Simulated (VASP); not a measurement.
Method: PBE GGA, VASP's PBE PAW potentials (set 64) (plane waves; VASP).

A VASP calculation is set up with these files.

INCAR:
```
SYSTEM = LaAlO3
PREC = Accurate
ENCUT = 520
EDIFF = 1E-6
NELM = 100
ALGO = Normal
LREAL = .FALSE.
LASPH = .TRUE.
ISMEAR = 0
SIGMA = 0.05
GGA = PE
LMAXMIX = 6
LWAVE = .FALSE.
LCHARG = .FALSE.
IBRION = 2
ISIF = 3
NSW = 60
EDIFFG = -0.02
```

### POSCAR
```
LaAlO3
1
    3.8100000000     0.0000000000     0.0000000000
    0.0000000000     3.8100000000     0.0000000000
    0.0000000000     0.0000000000     3.8100000000
La Al O
1 1 3
Direct
  0.0000000000   0.0000000000   0.0000000000
  0.5000000000   0.5000000000   0.5000000000
  0.5000000000   0.0000000000   0.5000000000
  0.0000000000   0.5000000000   0.5000000000
  0.5000000000   0.5000000000   0.0000000000
```

### KPOINTS
```
Automatic mesh
0
Gamma
5 5 5
0 0 0
```

POTCAR, in this order: La Al O (PBE.64 set). Program: vasp_std.

Problem. Estimate the energy per atom (σ→0).

Solution. 
```json
{
 "energy per atom (σ→0)": "-8.001 eV/atom"
}
```

OSZICAR:
```
...
DAV:   7    -0.399979705241E+02   -0.39984E-01   -0.11701E+00   664   0.955E+00    0.248E+00
DAV:   8    -0.400014817275E+02   -0.35112E-02   -0.12221E-01   616   0.355E+00    0.435E-01
DAV:   9    -0.400022710772E+02   -0.78935E-03   -0.18356E-02   744   0.120E+00    0.173E-01
DAV:  10    -0.400025383974E+02   -0.26732E-03   -0.89148E-04   544   0.240E-01    0.459E-02
DAV:  11    -0.400025595865E+02   -0.21189E-04   -0.14528E-04   704   0.109E-01    0.129E-02
DAV:  12    -0.400025610869E+02   -0.15005E-05   -0.80829E-06   512   0.221E-02    0.415E-03
DAV:  13    -0.400025608043E+02    0.28268E-06   -0.12726E-06   332   0.145E-02
   1 F= -.40002561E+02 E0= -.40002561E+02  d E =-.400026E+02
```

The compound is LaAlO3 in the cubic perovskite structure, the ideal cubic form; the compound distorts at low or room temperature. The relaxation met its stopping criterion at the first step, so the cell stayed at its starting 3.81 Å.
